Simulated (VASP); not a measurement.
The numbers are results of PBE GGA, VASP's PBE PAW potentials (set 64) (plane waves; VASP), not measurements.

VASP ran on this input.

**POSCAR**
```
CdI2
4.2003840
  0.4999999527  -0.8660253925   0.0000000000
  0.4999999527   0.8660253925   0.0000000000
  0.0000000000   0.0000000000   1.7107753165
Cd I
1 2
Cart
  0.4999999527  -0.8660253925   0.0000000000
  0.4999999527   0.2886757082   0.3967270990
  0.4999999527  -0.2886757082   1.3140482175
```

**KPOINTS**
```
Automatic mesh
0
G
 6 6 4
0 0 0
```

INCAR:
```
ALGO = Normal
EDIFF = 1E-7
ENCUT = 480
GGA = PE
ISIF = 2
ISMEAR = 0
LASPH = .TRUE.
LCHARG = .FALSE.
LMAXMIX = 4
LREAL = .FALSE.
LWAVE = .FALSE.
NELM = 100
PREC = Accurate
SIGMA = 0.05
SYSTEM = CdI2
```

POTCAR, in this order: Cd I (PBE.64 set). Program: vasp_std.

Task: What will the output report for the number of irreducible k-points (NKPTS), number of bands (NBANDS), largest plane-wave count, number of space-group operations, FFT grid (NGX, NGY, NGZ)?

Result: 
| Item | Value |
|---|---|
| number of irreducible k-points (NKPTS) | 24 |
| number of bands (NBANDS) | 17 |
| largest plane-wave count | 2666 |
| number of space-group operations | 12 |
| FFT grid (NGX, NGY, NGZ) | 30 × 30 × 54 |

The compound is CdI2 in the 1T layered structure. This cell was strained or had an atom moved on purpose.
